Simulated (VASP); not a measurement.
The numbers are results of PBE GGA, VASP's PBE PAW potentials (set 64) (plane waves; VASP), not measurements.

VASP input:

### KPOINTS
```
Automatic
0
gamma
 2 6 9
0 0 0
```

### INCAR
```
PREC=Accurate
ISIF=2   # forces and stress, cell fixed
LASPH=.True.   # aspherical one-centre terms
SYSTEM=VO2
ALGO=Normal   # blocked Davidson
ISPIN=2   # spin-polarised
NELM=100
LMAXMIX=4   # l cut-off of mixed one-centre charges
ISMEAR=0   # Gaussian
EDIFF=1E-6
SIGMA=0.1   # width (eV)
LORBIT=11   # lm-projected
LREAL=Auto
ENCUT=400
LCHARG=.False.
GGA=PE   # PBE
LWAVE=.False.
```

### POSCAR
```
VO2
1
   13.5216000000     0.0000000000     0.0000000000
    0.0000000000     4.5072000000     0.0000000000
    0.0000000000     0.0000000000     3.0444500000
V O
6 12
Direct
  0.0000000000   0.0000000000   0.0000000000
  0.3333330000   0.0000000000   0.0000000000
  0.6666670000   0.0000000000   0.0000000000
  0.1666670000   0.5000000000   0.5000000000
  0.5000000000   0.5000000000   0.5000000000
  0.8333330000   0.5000000000   0.5000000000
  0.0998800000   0.2996400000   0.0000000000
  0.4332130000   0.2996400000   0.0000000000
  0.7665470000   0.2996400000   0.0000000000
  0.2334530000   0.7003600000   0.0000000000
  0.5667870000   0.7003600000   0.0000000000
  0.9001200000   0.7003600000   0.0000000000
  0.0667870000   0.7996400000   0.5000000000
  0.4001200000   0.7996400000   0.5000000000
  0.7334530000   0.7996400000   0.5000000000
  0.2665470000   0.2003600000   0.5000000000
  0.5998800000   0.2003600000   0.5000000000
  0.9332130000   0.2003600000   0.5000000000
```

POTCAR, in this order: V_sv O (PBE.64 set). Program: vasp_std. The INCAR's line for the spin-polarised start is left out here.

At this cut-off the stress carries a Pulay error, which pulls relaxed volumes low. Gaps are read on the run's mesh, which can miss a band edge. The run has a spin-polarised start. Other spin orders were not tried in this run.

**Question.** Predict the energy per atom (σ→0), cell moment, pressure, band gap (on the k-mesh).

**Answer.** 
| Item | Value |
|---|---|
| energy per atom (σ→0) | -8.624 eV/atom |
| cell moment | 6.00 μB |
| band gap (on the k-mesh) | none (metal, semimetal or under 0.01 eV) |
| pressure | -15.11 GPa |

File OSZICAR:
```
...
DAV:  14    -0.155276541765E+03   -0.17554E-03   -0.19110E-03 18192   0.266E-01    0.227E-01
DAV:  15    -0.155277561241E+03   -0.10195E-02   -0.15058E-03 18744   0.167E-01    0.102E-01
DAV:  16    -0.155277749219E+03   -0.18798E-03   -0.25547E-04 17720   0.753E-02    0.597E-02
DAV:  17    -0.155277799890E+03   -0.50671E-04   -0.82035E-05 17656   0.343E-02    0.291E-02
DAV:  18    -0.155277804256E+03   -0.43663E-05   -0.23161E-05 17744   0.217E-02    0.101E-02
DAV:  19    -0.155277805839E+03   -0.15823E-05   -0.50631E-06 14080   0.116E-02    0.743E-03
DAV:  20    -0.155277805830E+03    0.88330E-08   -0.86415E-07  8864   0.443E-03
   1 F= -.15527781E+03 E0= -.15523554E+03  d E =-.845376E-01  mag=     6.0000
```

The structure is a 3×1×1 supercell of rutile VO2 (P4_2/mnm) from a computed database's entry; how it stands against other phases isn't given here. The cell was not relaxed at this level. The run is one of a series of settings (against the base run on the 6-atom cell: the 3×1×1 supercell with the same parallel start, the k-mesh divided to match, from 6×6×9 to 2×6×9, and LREAL = Auto), some of them coarse on purpose.
